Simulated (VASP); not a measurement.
# Li4B4PC2 (a cell with a defect) in VASP: a series of runs

Runs on Li4B4PC2 (a cell with a defect). Level: PBE. Tasks: single point, molecular dynamics.

Program: VASP 6.6.1. These are calculated values, not measurements. Logs are shortened: lines on timing, memory, paths and dates and some standing lists are left out, and cuts for length are marked.

## 1. The crystal as given

The cell holds a defect, 11 atoms: a = 4.552 Å, b = 4.364 Å, c = 7.432 Å, α = 90.45°, β = 89.18°, γ = 89.81°.

The cell was built by a generator and needn't be a form met in nature.

## 2. Single point, PBE

INCAR reads:

```
  ALGO = Normal
  EDIFF = 1E-7
  ENCUT = 520
  GGA = PE
  ISIF = 2
  ISMEAR = 0
  LASPH = T
  LCHARG = F
  LREAL = F
  LWAVE = F
  NBANDS = 30
  NELM = 60
  PREC = Accurate
  SIGMA = 0.1
```

KPOINTS reads:

```
k-points
0
Gamma
  3 3 2
```

POSCAR reads:

```
Li4B4PC2
1.0
    4.5521660000      0.0074960000      0.0318890000
    0.0074960000      4.3640490000     -0.0172180000
    0.0547460000     -0.0295590000      7.4314980000
C B Li P
2 4 4 1
Direct
    1.0238540797      0.5023482526      0.1980175127
    0.4741726712      0.0158813505      0.7917517508
    0.2577996955      0.5259188794      0.0191558010
    0.5298486359      0.7315806193      0.8990634206
    0.7471277724      0.5389063918      0.0562728716
    0.5599355533      0.2219786402      0.9502330813
    0.0536931055      0.9741880843      0.4797529853
    0.5436212935      0.5269718286      0.5302570036
    0.5071330710      0.9760678492      0.2093572480
    0.0031186029      0.4173549720      0.7744147369
    0.9769183498      0.0126360327      1.0045077881
```

Potentials or basis: VASP PAW PBE potentials, release 64 (C, B, Li_sv, P).

On the command line:

```sh
$ cat potpaw_PBE.64/C/POTCAR potpaw_PBE.64/B/POTCAR potpaw_PBE.64/Li_sv/POTCAR potpaw_PBE.64/P/POTCAR > POTCAR
$ mpirun -np 1 vasp_std > vasp.out
```

OUTCAR:

```text
EDIFF = 1E-7
   ENCUT = 520
   GGA = PE
   ISIF = 2
   ISMEAR = 0
   LASPH = T
   LREAL = F
   NELM = 60
   PREC = Accurate

 ion  position               nearest neighbor table
   1  0.024  0.502  0.198-   5 1.66   3 1.70
   2  0.474  0.016  0.792-   4 1.50   6 1.53
   3  0.258  0.526  0.019-   1 1.70   4 1.77   6 1.97  10 2.22  11 2.48
   4  0.530  0.732  0.899-   2 1.50   5 1.76   3 1.77  11 2.51
   5  0.747  0.539  0.056-   1 1.66   4 1.76   6 1.81  11 2.35  11 2.54
   6  0.560  0.222  0.950-   2 1.53   5 1.81   3 1.97  11 2.15   9 2.22
   7  0.054  0.974  0.480-
   8  0.544  0.527  0.530-
   9  0.507  0.976  0.209-   6 2.22  11 2.61
  10  0.003  0.417  0.774-   3 2.22  11 2.47
  11  0.977  0.013  0.005-   6 2.15   5 2.35  10 2.47   3 2.48   4 2.51   5 2.54   9 2.61

  LATTYP: Found a triclinic cell.
 ALAT       =     8.6592362875
 B/A-ratio  =     0.5257142448
 C/A-ratio  =     0.5039808661
 COS(alpha) =     0.0033366037
 COS(beta)  =     0.0085427808
 COS(gamma) =     0.5133859101

  Lattice vectors:

 A1 = (  -4.4974200000,  -0.0370550000,   7.3996090000)
 A2 = (  -4.5521660000,  -0.0074960000,  -0.0318890000)
 A3 = (  -0.0074960000,  -4.3640490000,   0.0172180000)

Analysis of symmetry for initial positions (statically):
=====================================================================
 Subroutine PRICEL returns:
 Original cell was already a primitive cell.

 Routine SETGRP: Setting up the symmetry group for a
 triclinic supercell.

 Subroutine GETGRP returns: Found  1 space group operations
 (whereof  1 operations were pure point group operations)
 out of a pool of  2 trial point group operations.

The static configuration has the point symmetry C_1 .

Analysis of symmetry for dynamics (positions and initial velocities):
=====================================================================
 Subroutine PRICEL returns:
 Original cell was already a primitive cell.

 Routine SETGRP: Setting up the symmetry group for a
 triclinic supercell.

 Subroutine GETGRP returns: Found  1 space group operations
 (whereof  1 operations were pure point group operations)
 out of a pool of  2 trial point group operations.

The dynamic configuration has the point symmetry C_1 .

 Subroutine INISYM returns: Found  1 space group operations
 (whereof  1 operations are pure point group operations),
 and found     1 'primitive' translations

----------------------------------------------------------------------------------------

                                     Primitive cell

  volume of cell :     147.6228

  direct lattice vectors                    reciprocal lattice vectors
     4.552166000  0.007496000  0.031889000     0.219687624 -0.000383742 -0.001619911
     0.007496000  4.364049000 -0.017218000    -0.000383742  0.229149264  0.000914275
     0.054746000 -0.029559000  7.431498000    -0.000943582  0.000532561  0.134571442

  length of vectors
     4.552283865  4.364089404  7.431758431     0.219693932  0.229151410  0.134575803

  position of ions in fractional coordinates (direct lattice)
     0.023854080  0.502348253  0.198017513
     0.474172671  0.015881351  0.791751751
     0.257799695  0.525918879  0.019155801
     0.529848636  0.731580619  0.899063421
     0.747127772  0.538906392  0.056272872
     0.559935553  0.221978640  0.950233081
     0.053693106  0.974188084  0.479752985
     0.543621294  0.526971829  0.530257004
     0.507133071  0.976067849  0.209357248
     0.003118603  0.417354972  0.774414737
     0.976918350  0.012636033  0.004507788

  ion indices of the primitive-cell ions
   primitive index   ion index
                 1           1
                 2           2
                 3           3
                 4           4
                 5           5
                 6           6
                 7           7
                 8           8
                 9           9
                10          10
                11          11

----------------------------------------------------------------------------------------

 KPOINTS: k-points

Automatic generation of k-mesh.
 Grid dimensions read from file:
 generate k-points for:    3    3    2

 Generating k-lattice:

  Cartesian coordinates                     Fractional coordinates (reciprocal lattice)
     0.073229208 -0.000127914 -0.000539970     0.333333333 -0.000000000  0.000000000
    -0.000127914  0.076383088  0.000304758     0.000000000  0.333333333 -0.000000000
    -0.000471791  0.000266281  0.067285721     0.000000000  0.000000000  0.500000000

  Length of vectors
     0.073231311  0.076383803  0.067287902

  Shift w.r.t. Gamma in fractional coordinates (k-lattice)
     0.000000000  0.000000000  0.000000000

 Subroutine IBZKPT returns following result:
 ===========================================

 Found     10 irreducible k-points:

 Following reciprocal coordinates:
            Coordinates               Weight
  0.000000  0.000000  0.000000      1.000000
[... 101 lines left out ...]
      4     -43.4817      2.00000
      5     -11.0727      2.00000
      6      -9.7307      2.00000
[... 22 lines left out ...]
     29       8.4697      0.00000
     30       8.9748      0.00000

 k-point     3 :      -0.0000    0.3333    0.0000
  band No.  band energies     occupation
      1     -44.7308      2.00000
      2     -44.2819      2.00000
      3     -43.8184      2.00000
      4     -43.4817      2.00000
      5     -11.0177      2.00000
      6      -9.4750      2.00000
[... 22 lines left out ...]
     29       8.4385      0.00000
     30       8.8732      0.00000

 k-point     4 :       0.3333    0.3333   -0.0000
  band No.  band energies     occupation
      1     -44.7308      2.00000
      2     -44.2819      2.00000
      3     -43.8183      2.00000
      4     -43.4817      2.00000
      5     -10.5583      2.00000
      6      -9.4538      2.00000
[... 22 lines left out ...]
     29       7.9811      0.00000
     30       8.5288      0.00000

 k-point     5 :      -0.3333    0.3333    0.0000
  band No.  band energies     occupation
      1     -44.7308      2.00000
      2     -44.2819      2.00000
      3     -43.8183      2.00000
      4     -43.4817      2.00000
      5     -10.5556      2.00000
      6      -9.4370      2.00000
[... 22 lines left out ...]
     29       8.0366      0.00000
     30       8.5176      0.00000

 k-point     6 :       0.0000    0.0000    0.5000
  band No.  band energies     occupation
      1     -44.7309      2.00000
      2     -44.2820      2.00000
      3     -43.8184      2.00000
      4     -43.4818      2.00000
      5     -11.5694      2.00000
      6      -9.2455      2.00000
[... 22 lines left out ...]
     29       9.0198      0.00000
     30       9.4699      0.00000

 k-point     7 :       0.3333    0.0000    0.5000
  band No.  band energies     occupation
      1     -44.7308      2.00000
      2     -44.2819      2.00000
      3     -43.8184      2.00000
      4     -43.4817      2.00000
      5     -11.0715      2.00000
      6      -9.7325      2.00000
[... 22 lines left out ...]
     29       8.4859      0.00000
     30       9.3505      0.00000

 k-point     8 :      -0.0000    0.3333    0.5000
  band No.  band energies     occupation
      1     -44.7308      2.00000
      2     -44.2819      2.00000
      3     -43.8184      2.00000
      4     -43.4817      2.00000
      5     -11.0166      2.00000
      6      -9.4772      2.00000
[... 22 lines left out ...]
     29       8.2856      0.00000
     30       9.2376      0.00000

 k-point     9 :       0.3333    0.3333    0.5000
  band No.  band energies     occupation
      1     -44.7308      2.00000
      2     -44.2819      2.00000
      3     -43.8183      2.00000
      4     -43.4817      2.00000
      5     -10.5575      2.00000
      6      -9.4550      2.00000
[... 22 lines left out ...]
     29       7.7768      0.00000
     30       8.9963      0.00000

 k-point    10 :      -0.3333    0.3333    0.5000
  band No.  band energies     occupation
      1     -44.7308      2.00000
      2     -44.2819      2.00000
      3     -43.8183      2.00000
      4     -43.4817      2.00000
      5     -10.5548      2.00000
      6      -9.4381      2.00000
[... 22 lines left out ...]
     29       7.9447      0.00000
     30       8.9183      0.00000

------------------------ aborting loop because EDIFF is reached ----------------------------------------

  FORCE on cell =-STRESS in cart. coord.  units (eV):
  Direction    XX          YY          ZZ          XY          YZ          ZX
  --------------------------------------------------------------------------------------
  -------------------------------------------------------------------------------------
  Total       -7.7868936     -4.0030285     -5.9184000     -0.3104814     -1.6750052     -1.1105955
  in kB      -84.5125575    -43.4455891    -64.2334608     -3.3697101    -18.1791327    -12.0534933
  external PRESSURE =     -64.0638691 kB  Pullay stress =       0.0000000 kB

 VOLUME and BASIS-vectors are now :
 -----------------------------------------------------------------------------
  energy-cutoff  :      520.00
  volume of cell :      147.62
      direct lattice vectors                 reciprocal lattice vectors
     4.552166000  0.007496000  0.031889000     0.219687624 -0.000383742 -0.001619911
     0.007496000  4.364049000 -0.017218000    -0.000383742  0.229149264  0.000914275
     0.054746000 -0.029559000  7.431498000    -0.000943582  0.000532561  0.134571442

 POSITION                                       TOTAL-FORCE (eV/Angst)
 -----------------------------------------------------------------------------------
      0.12319      2.18660      1.46368         0.057692     -0.265374     -1.826171
      2.20198      0.04946      5.89875        -0.083603      0.638995     -1.912346
      1.17854      2.29650      0.14152         0.720885     -0.422782      2.434066
      2.46666      3.17005      6.68569        -0.425204     -1.337984      1.501524
      3.40817      2.35575      0.43274         0.247925     -0.478461      0.023849
      2.60261      0.94484      7.07569         0.595492      1.311118     -0.922074
      0.27799      4.23763      3.55022        -0.082636      0.095020     -0.146365
      2.50763      2.28813      3.94887        -0.063796     -0.140400      0.263612
      2.32733      4.25722      1.55520        -0.153193     -0.086677     -0.105450
      0.05972      1.79849      5.74797        -0.084500     -0.168259      0.002934
      4.44744      0.06233      0.06444        -0.729061      0.854805      0.686420
 -----------------------------------------------------------------------------------
    total drift:                               -0.000363      0.000538     -0.000336

  FREE ENERGIE OF THE ION-ELECTRON SYSTEM (eV)
  ---------------------------------------------------
  free  energy   TOTEN  =       -50.1641567587 eV

  energy  without entropy=      -50.1420764042  energy(sigma->0) =      -50.15311658
```

Wall time 66 s (1 thread of Intel Xeon Platinum 8488C (Sapphire Rapids), shared host); peak memory 0.26 GiB.

Results:

```
Free energy            : -50.1642 eV
Largest force          : 2.574 eV/Å
Band gap on the k mesh : none (metal or under the smearing width)
```

Forces in eV/Å, atoms in the order of the input:
```
C    0.058 -0.265 -1.826
C   -0.084  0.639 -1.912
B    0.721 -0.423  2.434
B   -0.425 -1.338  1.502
B    0.248 -0.478  0.024
B    0.595  1.311 -0.922
Li  -0.083  0.095 -0.146
Li  -0.064 -0.140  0.264
Li  -0.153 -0.087 -0.105
Li  -0.085 -0.168  0.003
P   -0.729  0.855  0.686
```

Caveat: the k mesh is coarse (spacing up to 0.48 Å⁻¹), so the values aren't converged; the cutoff is under 1.25 times the usual one of these potentials, so pressure, stress and relaxed cells hold a basis-set (Pulay) error.

## 3. Single point, PBE

INCAR reads:

```
ALGO = Normal ; EDIFF = 1E-6
ENCUT = 520 ; GGA = PE
ISIF = 2 ; ISMEAR = 0
LASPH = True ; LCHARG = False
LREAL = False ; LWAVE = False
NBANDS = 30 ; NELM = 100
PREC = Accurate ; SIGMA = 0.1
```

KPOINTS is that of step 2.

POSCAR reads:

```
Li4B4PC2
1.0
    4.5521660000      0.0074960000      0.0318890000
    0.0074960000      4.3640490000     -0.0172180000
    0.0547460000     -0.0295590000      7.4314980000
C B Li P
2 4 4 1
Direct
    1.0503241520      0.4878759484      0.1819674124
    0.4563200163      0.0119595702      0.7954167963
    0.2676465950      0.4995941066      0.0282634846
    0.5233384922      0.7350819810      0.9019496339
    0.7398660192      0.5542476185      0.0540207974
    0.5915697273      0.2537796130      0.9229362654
    0.0740253620      0.9579104661      0.4813459827
    0.5239390052      0.5477190045      0.5324950279
    0.5088936141      0.9800929916      0.2243819661
    0.0045351768      0.3735365402      0.7629067423
    0.9630486039      0.0191960796      1.0137908752
```

Potentials or basis: VASP PAW PBE potentials, release 64 (C, B, Li_sv, P).

On the command line:

```sh
$ cat potpaw_PBE.64/C/POTCAR potpaw_PBE.64/B/POTCAR potpaw_PBE.64/Li_sv/POTCAR potpaw_PBE.64/P/POTCAR > POTCAR
$ mpirun -np 1 vasp_std > vasp.out
```

It took 49 s on 1 thread of Intel Xeon Platinum 8488C (Sapphire Rapids), shared host; peak memory 0.25 GiB.

Results (log left out):

```
Free energy            : -50.6421 eV
Largest force          : 2.971 eV/Å
Band gap on the k mesh : none (metal or under the smearing width)
```

Forces in eV/Å, atoms in the order of the input:
```
C   -1.805 -0.454 -0.710
C   -0.193  1.537 -1.603
B    2.305  0.628  0.097
B   -0.595 -2.600  1.309
B    1.087 -0.660  0.555
B   -0.294  0.535 -0.211
Li  -0.267  0.134 -0.053
Li   0.097 -0.246  0.426
Li  -0.076  0.174 -0.649
Li   0.311 -0.023  0.215
P   -0.570  0.973  0.625
```

Levels at points of the mesh, in eV from the Fermi level:
| k point | band 16 | band 17 | band 18 | band 19 | band 20 | band 21 |
| --- | --- | --- | --- | --- | --- | --- |
| (0.00, 0.00, 0.00) | -1.82 | -1.21 | -0.55 | -0.27 | 0.21 | 0.33 |
| (0.00, 0.00, 0.50) | -2.09 | -1.17 | -0.49 | -0.07 | 0.07 | 0.36 |

Caveat: the k mesh is coarse (spacing up to 0.48 Å⁻¹), so the values aren't converged; the cutoff is under 1.25 times the usual one of these potentials, so pressure, stress and relaxed cells hold a basis-set (Pulay) error.

## 4. Single point, PBE

INCAR reads:

```
SYSTEM = Li4B4PC2
ALGO = Fast
EDIFF = 1E-6
ENCUT = 520
GGA = PE
ISIF = 2
ISMEAR = 0
LASPH = .True.
LCHARG = .False.
LREAL = .False.
LWAVE = .False.
NBANDS = 30
NELM = 80
PREC = Accurate
SIGMA = 0.1
```

KPOINTS reads:

```
k-points
0
Gamma
  3 3 2
  0 0 0
```

POSCAR reads:

```
Li4B4PC2
1.0
    4.5521660000      0.0074960000      0.0318890000
    0.0074960000      4.3640490000     -0.0172180000
    0.0547460000     -0.0295590000      7.4314980000
C B Li P
2 4 4 1
Direct
    1.0475015756      0.4652915828      0.1574930940
    0.4361983948      0.0334418229      0.7825196038
    0.3173400145      0.4829023231      0.0413133337
    0.5073244786      0.6931194007      0.9169096270
    0.7549256111      0.5557590694      0.0585856629
    0.6154925768      0.2942680066      0.8937965487
    0.0864119570      0.9461741457      0.4819878355
    0.5074171735      0.5605946608      0.5427168644
    0.5083169649      0.9889229170      0.2282692608
    0.0156920358      0.3288303673      0.7547096693
    0.9451425199      0.0332192373      1.0256154707
```

On the command line:

```sh
$ cat potpaw_PBE.64/C/POTCAR potpaw_PBE.64/B/POTCAR potpaw_PBE.64/Li_sv/POTCAR potpaw_PBE.64/P/POTCAR > POTCAR
$ mpirun -np 1 vasp_std > vasp.out
```

It took 2.1 min on 1 thread of Intel Xeon Platinum 8488C (Sapphire Rapids), shared host; peak memory 0.25 GiB.

The run converged. Its results:

- Free energy: -51.1214 eV
- Largest force: 3.801 eV/Å
- Band gap on the k mesh: none (metal or under the smearing width)

Forces on the atoms (eV/Å):
```
C   -0.720 -0.775 -0.352
C    0.721 -1.025  0.780
B    0.088 -0.214  1.075
B    0.544  2.393 -2.902
B    1.224 -0.498  0.597
B   -1.939 -1.609  0.320
Li  -0.377  0.237  0.061
Li   0.335 -0.345  0.680
Li  -0.093  0.174 -0.633
Li   0.762  0.031  0.103
P   -0.544  1.630  0.271
```

Levels at points of the mesh, in eV from the Fermi level:
```csv
k point,band 15,band 16,band 17,band 18,band 19,band 20,band 21,band 22
"(0.00, 0.00, 0.00)",-2.41,-1.97,-1.15,-0.65,-0.09,0.38,0.73,1.85
"(0.00, 0.00, 0.50)",-2.68,-1.96,-1.48,-0.61,-0.11,0.39,0.87,1.45
```

Caveat: the k mesh is coarse (spacing up to 0.48 Å⁻¹), so the values aren't converged; the cutoff is under 1.25 times the usual one of these potentials, so pressure, stress and relaxed cells hold a basis-set (Pulay) error.

## 5. Molecular dynamics, PBE

INCAR reads:

```
ALGO = Normal ; EDIFF = 1E-5
ENCUT = 520 ; GGA = PE
IBRION = 0 ; ISIF = 2
ISMEAR = 0 ; ISYM = 0
LASPH = True ; LCHARG = False
LREAL = False ; LWAVE = False
MDALGO = 2 ; NBANDS = 30
NELM = 60 ; NELMIN = 4
NSW = 30 ; POTIM = 1.0
PREC = Accurate ; RANDOM_SEED = 557711 0 0
SIGMA = 0.1 ; SMASS = 0
TEBEG = 900.0 ; TEEND = 900.0
```

KPOINTS reads:

```
k-points
0
Gamma
  3 3 2
```

POSCAR reads:

```
Li4B4PC2
1.0
    4.5521660000      0.0074960000      0.0318890000
    0.0074960000      4.3640490000     -0.0172180000
    0.0547460000     -0.0295590000      7.4314980000
C B Li P
2 4 4 1
Direct
    0.9990340000      0.5120340000      0.1966630000
    0.4900700000      0.0358450000      0.7695040000
    0.2612840000      0.5445700000      0.0369850000
    0.5299470000      0.6987330000      0.9133260000
    0.7587850000      0.5140390000      0.0586860000
    0.5374910000      0.2137150000      0.9640930000
    0.0304430000      0.9934970000      0.4759810000
    0.5615010000      0.5016020000      0.5335140000
    0.5009840000      0.9687010000      0.1928230000
    0.0005120000      0.4563570000      0.7860400000
    0.9860580000      0.0119260000      0.9979960000
```

On the command line:

```sh
$ cat potpaw_PBE.64/C/POTCAR potpaw_PBE.64/B/POTCAR potpaw_PBE.64/Li_sv/POTCAR potpaw_PBE.64/P/POTCAR > POTCAR
$ mpirun -np 1 vasp_std > vasp.out
```

It took 6.7 min on 1 thread of Intel Xeon Platinum 8488C (Sapphire Rapids), shared host; peak memory 0.31 GiB.

The path:
| step | potential energy change (eV) | largest force (eV/Å) | pressure (GPa) | volume (Å³) | temperature (K) |
| --- | --- | --- | --- | --- | --- |
| 1 | 0.0000 | 3.2639 | -7.62 | 147.62 | 902 |
| 2 | -0.0126 | 3.1134 | -7.34 | 147.62 | 910 |
| 3 | -0.0406 | 2.9309 | -7.08 | 147.62 | 931 |
| 4 | -0.0863 | 2.7200 | -6.82 | 147.62 | 965 |
| 5 | -0.1512 | 2.6120 | -6.61 | 147.62 | 1012 |
| 6 | -0.2349 | 2.6231 | -6.43 | 147.62 | 1070 |
| 7 | -0.3341 | 2.5841 | -6.28 | 147.62 | 1134 |
| 8 | -0.4422 | 2.4127 | -6.17 | 147.62 | 1197 |
| 9 | -0.5502 | 2.1381 | -6.06 | 147.62 | 1248 |
| 10 | -0.6485 | 1.7896 | -5.95 | 147.62 | 1279 |
| 11 | -0.7290 | 1.5786 | -5.81 | 147.62 | 1282 |
| 12 | -0.7874 | 1.5935 | -5.66 | 147.62 | 1256 |
| 13 | -0.8248 | 1.9163 | -5.50 | 147.62 | 1204 |
| 14 | -0.8478 | 2.5471 | -5.35 | 147.62 | 1135 |
| 15 | -0.8664 | 3.0801 | -5.25 | 147.62 | 1061 |
| 16 | -0.8913 | 3.4396 | -5.23 | 147.62 | 993 |
| 17 | -0.9303 | 3.5833 | -5.29 | 147.62 | 938 |
| 18 | -0.9862 | 3.5070 | -5.45 | 147.62 | 900 |
| 19 | -1.0565 | 3.2429 | -5.68 | 147.62 | 874 |
| 20 | -1.1348 | 2.8494 | -5.97 | 147.62 | 858 |
| 21 | -1.2136 | 2.3987 | -6.28 | 147.62 | 844 |
| 22 | -1.2867 | 1.9636 | -6.59 | 147.62 | 828 |
| 23 | -1.3504 | 1.6102 | -6.87 | 147.62 | 809 |
| 24 | -1.4038 | 1.3884 | -7.12 | 147.62 | 785 |
| 25 | -1.4483 | 1.3698 | -7.33 | 147.62 | 759 |
| 26 | -1.4868 | 1.5668 | -7.50 | 147.62 | 733 |
| 27 | -1.5228 | 1.7489 | -7.63 | 147.62 | 711 |
| 28 | -1.5597 | 1.9100 | -7.72 | 147.62 | 694 |
| 29 | -1.6004 | 2.0456 | -7.80 | 147.62 | 685 |
| 30 | -1.6471 | 2.1526 | -7.85 | 147.62 | 684 |

Caveat: the k mesh is coarse (spacing up to 0.48 Å⁻¹), so the values aren't converged; the cutoff is under 1.25 times the usual one of these potentials, so pressure, stress and relaxed cells hold a basis-set (Pulay) error.
